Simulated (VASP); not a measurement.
A convergence study with VASP on NiAl (CsCl type): one setting is varied, all else stays as given below, so the limit is that of these other settings. The cell's lengths are 1 % over those of the tabulated start and one atom is moved, so it is off equilibrium.

```
AlNi
1.0
    2.91890     0.00000     0.00000
    0.00000     2.91890     0.00000
    0.00000     0.00000     2.91890
Al Ni
1 1
Cartesian
  1.45945   1.45945   1.45945
  0.06060   0.00000   0.00000
```

All values below come from PBE GGA, VASP's PBE PAW potentials (set 64) (plane waves; VASP). The tightest run used: 1000 eV cut-off, 14×14×14 Γ-centred mesh, first-order Methfessel-Paxton smearing of 0.10 eV, potentials Al Ni.

The reference is ENCUT = 1000, which took about 2 core-minutes. Times come from single runs on busy shared machines, so they are rough: good to a factor of about 2.

Q: Of the settings ENCUT = 150; ENCUT = 200; ENCUT = 250; ENCUT = 300; ENCUT = 350; ENCUT = 400; ENCUT = 450; ENCUT = 500; ENCUT = 550; ENCUT = 600; ENCUT = 650; ENCUT = 700; ENCUT = 750; ENCUT = 800; ENCUT = 850; ENCUT = 1000, which is the lowest that keeps the difference from the reference in the stress, largest component (GPa) within 0.5 from there on, and what does it cost?

A: ENCUT = 300; its cost over the reference is about 1/10.
```tsv
setting	difference in the stress, largest component (GPa)	cost over the reference
ENCUT = 150	308.83	about 1/8
ENCUT = 200	49.81	about 1/10
ENCUT = 250	5.15	about 1/7
ENCUT = 300	0.06	about 1/10
ENCUT = 350	0.28	about 1/4
ENCUT = 400	0.30	about 1/7
ENCUT = 450	0.10	about 1/3
ENCUT = 500	0.01	about 1/5
ENCUT = 550	0.02	about 1/3
ENCUT = 600	0.04	about 1/3
ENCUT = 650	0.03	about 1/3
ENCUT = 700	0.01	within a factor of 2
ENCUT = 750	0.00	within a factor of 2
ENCUT = 800	0.00	within a factor of 2
ENCUT = 850	0.00	within a factor of 2
ENCUT = 1000	0.00	reference
```

Left out are rungs that failed or repeat a setting and relaxations that didn't move; long series are thinned to 24 rows.

The compound is NiAl in the CsCl type structure. The cell was not relaxed at this level, it is distorted from the ideal structure. The run is not spin-polarised, so no magnetic state was tried. The electron count is odd and the run is not spin-polarised, which forces a metal.
